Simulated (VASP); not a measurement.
Input:

```
CELL_PARAMETERS angstrom
      2.59356     1.49739     4.54409
     -2.59356     1.49739     4.54409
      0.00000    -2.99479     4.54409
ATOMIC_POSITIONS crystal
  Li 0.25000 0.25000 0.25000
  Li 0.75000 0.75000 0.75000
  Nb 0.50000 0.50000 0.50000
  Nb 0.00000 0.00000 0.00000
  O  0.13055 0.36945 0.75000
  O  0.86945 0.63055 0.25000
  O  0.75000 0.13055 0.36945
  O  0.25000 0.86945 0.63055
  O  0.36945 0.75000 0.13055
  O  0.63055 0.25000 0.86945
```

All values below come from PBEsol GGA, VASP's PBE PAW potentials (set 64) (plane waves; VASP). Run with 520 eV cut-off, 6×6×6 Γ-centred mesh, tetrahedra with Blöchl corrections, potentials Li_sv Nb_sv O.

The cores are frozen, which limits the accuracy of field gradients.

**Question.** Give the principal components of the electric field gradient (V/Å²) and the asymmetry η at each nucleus, with |Vzz| ≥ |Vxx| ≥ |Vyy| and η = (Vyy − Vxx)/Vzz.

**Answer.** 
```
atom   Vxx   Vyy   Vzz     η
----  ----  ----  ----  ----
Li1   -0.7  -0.7   1.3  0.00
Li2   -0.7  -0.7   1.3  0.00
Nb3    1.6   1.6  -3.2  0.00
Nb4    1.6   1.6  -3.2  0.00
O5     3.5   0.9  -4.4  0.57
O6     3.5   0.9  -4.4  0.57
O7     3.5   0.9  -4.4  0.57
O8     3.5   0.9  -4.4  0.57
O9     3.5   0.9  -4.4  0.57
O10    3.5   0.9  -4.4  0.57
```

The structure comes from a computed database's LiNbO3 entry and was relaxed first. It is the centrosymmetric, paraelectric R-3c phase, not the ferroelectric R3c ground state, in which Li and Nb move off these sites and the field gradients differ.
